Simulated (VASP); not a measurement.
# ZrSi2 with r2SCAN + rVV10: from relaxation to properties, part 3 of 6

What structure does ZrSi2 take at this level, and what are its properties? The start is a cell from a database of measured crystal structures.

VASP 6.6.1; r2SCAN with rVV10; plane waves and PAW (Zr_sv, Si).

So far. Step 2 (Relaxing cell and atoms (r2SCAN + rVV10)): It ends with a largest force of 0.006 eV/Å and a pressure of -0.01 GPa. The volume lies -0.3 % from that of the database's start, which holds the thermal and zero-point expansion of its experiment. Step 3 (Density, ELF and potential (r2SCAN + rVV10)): In this run the pressure is -0.02 GPa, small enough to go on. The relaxed cell has a, b, c = 3.683, 14.836, 3.658 Å (conventional setting).

The database entry behind the starting cell differs from later determinations by our own check (a about 0.3 % long), so it need not match the best structure at ambient conditions.

## Step 4: Band structure (r2SCAN + rVV10)

Levels along the symmetry lines show where the bands peak and cross; KPOINTS_OPT computes them in the converged potential.

INCAR

```
SYSTEM = ZrSi2
PREC = Accurate
ENCUT = 400
EDIFF = 1E-06
NELM = 100
ISMEAR = 0
SIGMA = 0.05
LREAL = .FALSE.
ALGO = Normal
METAGGA = R2SCAN
LUSE_VDW = .TRUE.
IVDW_NL = 2
BPARAM = 11.95
CPARAM = 0.0093
LASPH = .TRUE.
NBANDS = 36
LORBIT = 11
LWAVE = .FALSE.
LCHARG = .FALSE.
KPAR = 4
```

POSCAR

```
ZrSi2
1.0
    0.0000000000      0.0000000000     -3.6583043904
   -3.6830251980      0.0000000000      0.0000000000
   -1.8415125990      7.4180936140      0.0000000000
Zr Si
2 4
Direct
    0.7500000000      0.8939875524      0.2120248951
    0.2500000000      0.1060124476      0.7879751049
    0.7500000000      0.5518344567      0.8963310865
    0.2500000000      0.4481655433      0.1036689135
    0.7500000000      0.2502193967      0.4995612066
    0.2500000000      0.7497806033      0.5004387934
```

KPOINTS

```
Automatic mesh
0
Gamma
7 8 8
0 0 0
```

KPOINTS_OPT

```
Line mode
16
Line-mode
Reciprocal
  0.00000000   0.00000000   0.00000000 GAMMA
  0.00000000  -0.53081306  -0.26540653 X

  0.00000000  -0.53081306  -0.26540653 X
  0.00000000  -0.50000000   0.00000000 S

  0.00000000  -0.50000000   0.00000000 S
 -0.50000000  -0.50000000   0.00000000 R

 -0.50000000  -0.50000000   0.00000000 R
 -0.50000000  -0.53081306  -0.26540653 A

 -0.50000000  -0.53081306  -0.26540653 A
 -0.50000000   0.00000000   0.00000000 Z

 -0.50000000   0.00000000   0.00000000 Z
  0.00000000   0.00000000   0.00000000 GAMMA

  0.00000000   0.00000000   0.00000000 GAMMA
  0.00000000   0.00000000   0.50000000 Y

  0.00000000   0.00000000   0.50000000 Y
  0.00000000  -0.46918694   0.26540653 X1

  0.00000000  -0.46918694   0.26540653 X1
 -0.50000000  -0.46918694   0.26540653 A1

 -0.50000000  -0.46918694   0.26540653 A1
 -0.50000000   0.00000000   0.50000000 T

 -0.50000000   0.00000000   0.50000000 T
  0.00000000   0.00000000   0.50000000 Y

 -0.50000000   0.00000000   0.00000000 Z
 -0.50000000   0.00000000   0.50000000 T
```

The projector-augmented-wave data sets are Zr_sv and Si (PBE family, release 64).

Command:

```console
$ mpirun -np 4 vasp_std
```

Log:

```text
[banner, memory and clock lines left out]
running    4 mpi-ranks, on    1 nodes
 distrk:  each k-point on    1 cores,    4 groups
 distr:  one band on    1 cores,    1 groups

 POSCAR found type information on POSCAR ZrSi
 POSCAR found :  2 types and       6 ions
 [... a notice as in an earlier step ...]

 [... a notice as in an earlier step ...]

 LDA part: xc-table for (None), standard interpolation
 POSCAR, INCAR and KPOINTS ok, starting setup
 FFT: planning ... GRIDC
 FFT: planning ... GRID_SOFT
 FFT: planning ... GRID
 WAVECAR not read
 entering main loop
       N       E                     dE             d eps       ncg     rms          rms(c)
Total rVV10 correction in eV:      0.5844641    45.4992893
Total rVV10 correction in eV:      0.5844641    45.4992893
Total rVV10 correction in eV:      0.5844641    45.4992893
Total rVV10 correction in eV:      0.5844641    45.4992893
DAV:   1     0.169698056694E+03    0.16970E+03   -0.16948E+04  6056   0.881E+02
DAV:   2    -0.779944654667E+02   -0.24769E+03   -0.23869E+03  7100   0.258E+02
DAV:   3    -0.979131213348E+02   -0.19919E+02   -0.19509E+02 10956   0.503E+01
DAV:   4    -0.987929563532E+02   -0.87984E+00   -0.87375E+00  8112   0.109E+01
DAV:   5    -0.988134418030E+02   -0.20485E-01   -0.20480E-01  8756   0.146E+00    0.274E+01
Total rVV10 correction in eV:      0.5651412    45.4992893
Total rVV10 correction in eV:      0.5651412    45.4992893
Total rVV10 correction in eV:      0.5651412    45.4992893
Total rVV10 correction in eV:      0.5651412    45.4992893
DAV:   6    -0.839657191271E+02    0.14848E+02   -0.85256E+00  9264   0.135E+01    0.945E+00
Total rVV10 correction in eV:      0.5585076    45.4992894
Total rVV10 correction in eV:      0.5585076    45.4992894
Total rVV10 correction in eV:      0.5585076    45.4992894
Total rVV10 correction in eV:      0.5585076    45.4992894
DAV:   7    -0.839502950132E+02    0.15424E-01   -0.73302E-01  7280   0.436E+00    0.333E+00
Total rVV10 correction in eV:      0.5584409    45.4992894
Total rVV10 correction in eV:      0.5584409    45.4992894
Total rVV10 correction in eV:      0.5584409    45.4992894
Total rVV10 correction in eV:      0.5584409    45.4992894
DAV:   8    -0.839749637914E+02   -0.24669E-01   -0.98375E-02  8732   0.130E+00    0.129E+00
Total rVV10 correction in eV:      0.5588951    45.4992894
Total rVV10 correction in eV:      0.5588951    45.4992894
Total rVV10 correction in eV:      0.5588951    45.4992894
Total rVV10 correction in eV:      0.5588951    45.4992894
DAV:   9    -0.839795505688E+02   -0.45868E-02   -0.98513E-03  7336   0.527E-01    0.290E-01
Total rVV10 correction in eV:      0.5592312    45.4992894
Total rVV10 correction in eV:      0.5592312    45.4992894
Total rVV10 correction in eV:      0.5592312    45.4992894
Total rVV10 correction in eV:      0.5592312    45.4992894
DAV:  10    -0.839800066157E+02   -0.45605E-03   -0.82709E-04  7584   0.163E-01    0.133E-01
Total rVV10 correction in eV:      0.5594916    45.4992894
Total rVV10 correction in eV:      0.5594916    45.4992894
Total rVV10 correction in eV:      0.5594916    45.4992894
Total rVV10 correction in eV:      0.5594916    45.4992894
DAV:  11    -0.839801615265E+02   -0.15491E-03   -0.16714E-04  7552   0.776E-02    0.323E-02
Total rVV10 correction in eV:      0.5595936    45.4992894
Total rVV10 correction in eV:      0.5595936    45.4992894
Total rVV10 correction in eV:      0.5595936    45.4992894
Total rVV10 correction in eV:      0.5595936    45.4992894
DAV:  12    -0.839801895245E+02   -0.27998E-04   -0.29575E-05  7668   0.303E-02    0.172E-02
Total rVV10 correction in eV:      0.5596384    45.4992894
Total rVV10 correction in eV:      0.5596384    45.4992894
Total rVV10 correction in eV:      0.5596384    45.4992894
Total rVV10 correction in eV:      0.5596384    45.4992894
DAV:  13    -0.839801913820E+02   -0.18576E-05   -0.33083E-06  6276   0.998E-03    0.354E-03
Total rVV10 correction in eV:      0.5596386    45.4992894
Total rVV10 correction in eV:      0.5596386    45.4992894
Total rVV10 correction in eV:      0.5596386    45.4992894
Total rVV10 correction in eV:      0.5596386    45.4992894
DAV:  14    -0.839801909589E+02    0.42310E-06   -0.16466E-07  3932   0.229E-03
Total rVV10 correction in eV:      0.5596421    45.4992894
Total rVV10 correction in eV:      0.5596421    45.4992894
Total rVV10 correction in eV:      0.5596421    45.4992894
Total rVV10 correction in eV:      0.5596421    45.4992894
Total rVV10 correction in eV:      0.5596418    45.4992894
Total rVV10 correction in eV:      0.5596418    45.4992894
Total rVV10 correction in eV:      0.5596418    45.4992894
Total rVV10 correction in eV:      0.5596418    45.4992894
   1 F= -.83980191E+02 E0= -.83978720E+02  d E =-.294213E-02
 Start KPOINTS_OPT (optional k-point list driver)
k-point batch [1-84\192]
       N       E                     dE             ncg
DAV:   1     0.145944559491E+04   -0.84937E+05     6096
DAV:   2    -0.197981581212E+05   -0.21258E+05     7124
DAV:   3    -0.212860262591E+05   -0.14879E+04     9968
DAV:   4    -0.213532267520E+05   -0.67200E+02     8124
DAV:   5    -0.213549938422E+05   -0.17671E+01     8424
DAV:   6    -0.213550051411E+05   -0.11299E-01     8112
DAV:   7    -0.213550052999E+05   -0.15878E-03     8440
DAV:   8    -0.213550053011E+05   -0.12171E-05     5676
DAV:   9    -0.213550053013E+05   -0.19920E-06     4916
[...]
k-point batch [169-192\192]
       N       E                     dE             ncg
DAV:   1     0.534950894282E+05   -0.18006E+05     1736
DAV:   2     0.473699774158E+05   -0.61251E+04     1984
DAV:   3     0.469322113190E+05   -0.43777E+03     2840
DAV:   4     0.469097907931E+05   -0.22421E+02     2316
DAV:   5     0.469090428493E+05   -0.74794E+00     2412
DAV:   6     0.469090376246E+05   -0.52248E-02     2288
DAV:   7     0.469090375671E+05   -0.57507E-04     2408
DAV:   8     0.469090375666E+05   -0.47527E-06     1548
```

Elapsed: 2.1 min, on 4 MPI ranks of Intel Xeon 6975P-C (Granite Rapids), shared host; peak memory 1.6 GiB.

OUTCAR, selected parts (step 4):

```text
 Found     84 irreducible k-points:

   k-points           NKPTS =     84   k-points in BZ     NKDIM =     84   number of bands    NBANDS=     36

   NELECT =      40.0000    total number of electrons

 E-fermi :  10.1149

 k-point     1 :       0.0000    0.0000    0.0000
  band No.  band energies     occupation
    ...
     15       7.1415      2.00000
     16       7.4843      2.00000
     17       7.4873      2.00000
     18       7.5918      2.00000
     19       7.6656      2.00000
     20      10.1507      0.31173
     21      11.3800      0.00000
     22      11.6053      0.00000
     23      11.6326      0.00000
     24      11.8905      0.00000
    ...

 k-point     2 :       0.1429    0.0000    0.0000
  band No.  band energies     occupation
    ...
     15       7.2930      2.00000
     16       7.4995      2.00000
     17       7.6908      2.00000
     18       7.7895      2.00000
     19       8.5578      2.00000
     20      10.3517      0.00000
     21      10.7718      0.00000
     22      10.9767      0.00000
     23      11.1500      0.00000
     24      12.4675      0.00000
    ...

  Total       -0.1172457     -0.0775515      0.1648162      0.0000000      0.0000000      0.0000000
  in kB       -1.8794501     -1.2431518      2.6420051      0.0000000      0.0000000      0.0000000
  external PRESSURE =      -0.1601989 kB  Pullay stress =       0.0000000 kB

 POSITION                                       TOTAL-FORCE (eV/Angst)
 -----------------------------------------------------------------------------------
     -3.68303      1.57282     -2.74373         0.000000     -0.025657     -0.000000
     -1.84151      5.84527     -0.91458        -0.000000      0.025657      0.000000
     -3.68303      6.64907     -2.74373         0.000000     -0.001839      0.000000
     -1.84151      0.76903     -0.91458        -0.000000      0.001839     -0.000000
     -1.84151      3.70579     -2.74373         0.000000     -0.001548      0.000000
     -3.68303      3.71230     -0.91458        -0.000000      0.001548     -0.000000
 -----------------------------------------------------------------------------------
    total drift:                               -0.000000      0.000000     -0.000000

  FREE ENERGIE OF THE ION-ELECTRON SYSTEM (eV)
  ---------------------------------------------------
  free  energy   TOTEN  =       -83.9801909589 eV

  energy  without entropy=      -83.9772488306  energy(sigma->0) =      -83.97871989

[... 13 parts as in an earlier step ...]

[... 1 further part left out ...]
```

The cell is typed on its shortest vectors, so the axes of tensors and the coordinates of k-points follow the printed cell and not the standard setting.

This step gave:

```
bands    : 36
pressure : -0.01602 GPa
```

Electronic bands along the path, in eV, zero at the Fermi level; # counts the bands kept:

```csv
point,#8,#9,#10,#11,#12,#13,#14,#15
Γ,-2.63,-2.52,-2.45,0.04,1.27,1.49,1.52,1.78
0.47 of the way,-2.44,-2.42,-1.68,-0.30,0.70,1.10,1.41,1.66
X,-1.76,-1.55,-0.95,-0.62,-0.14,1.06,1.06,1.67
0.47 of the way,-1.89,-1.53,-0.93,-0.64,-0.20,1.01,1.05,1.88
S,-2.06,-1.53,-0.90,-0.47,-0.42,0.95,1.04,2.21
0.53 of the way,-3.32,-3.12,-2.24,-2.09,1.08,1.63,2.39,3.20
R,-3.57,-3.57,-2.29,-2.29,2.28,2.28,3.41,3.41
0.47 of the way,-3.57,-3.57,-2.29,-2.29,2.25,2.25,3.36,3.36
A,-3.57,-3.57,-2.30,-2.30,2.22,2.22,3.28,3.28
0.47 of the way,-3.30,-3.30,-2.02,-2.02,0.76,0.76,3.45,3.45
Z,-2.00,-2.00,-0.08,-0.08,-0.03,-0.03,1.64,1.64
0.47 of the way,-2.33,-2.18,-0.61,-0.57,-0.14,0.63,1.85,1.99
Γ,-2.63,-2.52,-2.45,0.04,1.27,1.49,1.52,1.78
0.47 of the way,-2.61,-2.35,-1.82,0.07,1.22,1.57,1.68,1.84
Y,-2.78,-2.09,-1.58,0.50,1.18,1.24,1.68,1.90
0.47 of the way,-2.43,-1.74,-0.47,0.07,0.21,0.29,1.08,2.07
X1,-1.76,-1.55,-0.95,-0.62,-0.14,1.06,1.06,1.67
0.53 of the way,-3.15,-3.04,-2.25,-2.10,1.18,1.68,2.22,2.58
A1,-3.57,-3.57,-2.30,-2.30,2.22,2.22,3.28,3.28
0.47 of the way,-2.97,-2.97,-2.77,-2.77,2.03,2.03,2.44,2.44
T,-2.30,-2.30,-0.95,-0.95,0.07,0.07,2.49,2.49
0.47 of the way,-2.24,-1.90,-1.13,-1.08,0.79,1.26,1.29,2.06
Y,-2.78,-2.09,-1.58,0.50,1.18,1.24,1.68,1.90
jump to Z,-2.00,-2.00,-0.08,-0.08,-0.03,-0.03,1.64,1.64
0.47 of the way,-2.41,-2.41,-0.52,-0.52,0.01,0.01,2.29,2.29
T,-2.30,-2.30,-0.95,-0.95,0.07,0.07,2.49,2.49
```

Of the projections kept (Zr, Si), the largest for each band there; the rest of the weight can lie on other orbitals:

```csv
point,#8,#9,#10,#11,#12,#13,#14,#15
Γ,Si 0.66,Si 0.93,Zr 0.88,Si 0.79,Zr 1.00,Zr 0.93,Zr 0.71,Zr 1.00
X,Zr 0.70,Zr 0.63,Zr 0.89,Zr 0.68,Zr 0.65,Si 0.89,Si 0.67,Zr 0.63
S,Zr 0.56,Zr 0.67,Zr 0.90,Si 0.57,Zr 0.80,Si 0.82,Si 0.70,Zr 0.58
R,Si 0.61,Si 0.61,Zr 0.50,Zr 0.50,Zr 0.72,Zr 0.72,Zr 0.78,Zr 0.78
A,Si 0.60,Si 0.60,Zr 0.50,Zr 0.50,Zr 0.65,Zr 0.65,Zr 0.94,Zr 0.94
Z,Zr 0.77,Zr 0.77,Zr 0.57,Zr 0.57,Si 0.62,Si 0.62,Zr 0.75,Zr 0.75
```

There is no gap at this level.

[end of part 3 of 6]

[Lines on the potential files, build, host, timing and source positions are cut from VASP's logs without a mark.]

[Logs are printed without paths, hosts, clocks, repeated set-up lines and the standing remarks that a program may print on its own settings, such as how far it seeks lower states.]

[Hosts, paths, dates, database ids (printed as entryN), source tags and the programs' standing remarks are cut or masked in the printed files.]

[A measured line is paired with the nearest computed mode of its activity, which favours agreement.]

[In band tables of VASP the shares of atoms and orbitals are scaled to a sum of 1 inside the atoms' spheres.]
